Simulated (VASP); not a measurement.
# GeBH₄Cl: constrained RPA: how the levels kept from screening move one pair's Coulomb integrals

GeBH₄Cl, molecule in box, 7 atoms in the cell. PBE, constrained RPA for the effective Coulomb interaction; PAW potentials Cl_GW, B_GW, Ge_d_GW, H_GW (PBE set).

Room added around the molecule (Å): 8; Target states: HOMO and LUMO; Empty bands asked for: 438; Cutoff of the response function (eV): 80.

## Input

INCAR.step1:
```
SYSTEM = GeBH4Cl
ALGO     = Normal         ! electronic algorithm
EDIFF    = 1E-7           ! SCF threshold, eV
ENCUT    = 420            ! plane-wave cutoff, eV
GGA      = PE             ! functional
ISMEAR   = -1             ! smearing method
LASPH    = .True.         ! aspherical terms in the spheres
LCHARG   = .False.        ! write CHGCAR
LWAVE    = .True.         ! write WAVECAR
NELM     = 150            ! most SCF steps
PREC     = Accurate       ! precision mode
SIGMA    = 0.02           ! smearing width, eV
```

INCAR.step2, as INCAR.step1 but for:
```
- NELM = 150
+ LOPTICS = .True.
+ NBANDS = 452
+ NELM = 40
+ NELMIN = 12
```

INCAR.step3:
```
SYSTEM = GeBH4Cl
ALGO     = CRPA           ! electronic algorithm
ENCUT    = 420            ! plane-wave cutoff, eV
ENCUTGW  = 80             ! cutoff of the response function
GGA      = PE             ! functional
ISMEAR   = -1             ! smearing method
LASPH    = .True.         ! aspherical terms in the spheres
LCHARG   = .False.        ! write CHGCAR
LOCALIZED_BASIS= BLOCH        
LWAVE    = .False.        ! write WAVECAR
NBANDS   = 452            ! bands
NTARGET_STATES= 14 15        
PREC     = Accurate       ! precision mode
PRECFOCK = Fast         
SIGMA    = 0.02           ! smearing width, eV
```

INCAR.step4, as INCAR.step3 but for:
```
+ NCRPA_BANDS = 14 15
```

INCAR.step5 to INCAR.step6 change the same tag again: NCRPA_BANDS = 13 14 15 16, 12 13 14 15 16 17.

KPOINTS:
```
k-points
0
Gamma
  1 1 1
```

POSCAR:
```
GeBH4Cl
1.0
   11.8600000000      0.0000000000      0.0000000000
    0.0000000000     11.8000000000      0.0000000000
    0.0000000000      0.0000000000     10.4200000000
Cl B Ge H
1 1 1 4
Direct
    0.3373946100      0.3857457600      0.5375671800
    0.4803204000      0.4167627100      0.5484788900
    0.5343254600      0.5812627100      0.5198800300
    0.5410539700      0.3390084800      0.5724232200
    0.5016441800      0.6205678000      0.3840067200
    0.4758600300      0.6609915200      0.6159932800
    0.6626053900      0.5941271200      0.5353598800
```

Commands (each step's output is kept before the next begins):
```
cat potpaw_PBE.64/Cl_GW/POTCAR potpaw_PBE.64/B_GW/POTCAR potpaw_PBE.64/Ge_d_GW/POTCAR potpaw_PBE.64/H_GW/POTCAR > POTCAR
cp INCAR.step1 INCAR
mpirun -np 4 vasp_std > vasp.out
cp INCAR.step2 INCAR
mpirun -np 4 vasp_std > vasp.out
cp INCAR.step3 INCAR
mpirun -np 4 vasp_std > vasp.out
rm WFULL*.tmp
cp INCAR.step4 INCAR
mpirun -np 4 vasp_std > vasp.out
rm WFULL*.tmp
cp INCAR.step5 INCAR
mpirun -np 4 vasp_std > vasp.out
rm WFULL*.tmp
cp INCAR.step6 INCAR
mpirun -np 4 vasp_std > vasp.out
```

## Result

- Smallest screened Coulomb mean in the table (eV): 6.58
- Largest (eV): 6.69

The same integrals with different levels kept from screening:

| Transitions left out of the screening | Number of target states | Screened Coulomb mean (eV) | Screened exchange between states (eV) | Bare exchange between states (eV) |
|---|---|---|---|---|
| nothing | 2 | 6.58 | 0.20 | 0.34 |
| HOMO and LUMO (bands 14 to 15) | 2 | 6.58 | 0.23 | 0.34 |
| HOMO-1 to LUMO+1 (bands 13 to 16) | 2 | 6.62 | 0.23 | 0.34 |
| HOMO-2 to LUMO+2 (bands 12 to 17) | 2 | 6.69 | 0.24 | 0.34 |

Target levels:

| Band | Energy (eV) | Occupation |
|---|---|---|
| 14 | -6.41 | 1.00 |
| 15 | -2.88 | 0.00 |

VASP 6.6.1 took 280 s on 4 cores (AMD EPYC 7R13 (Zen 3)), a shared host.
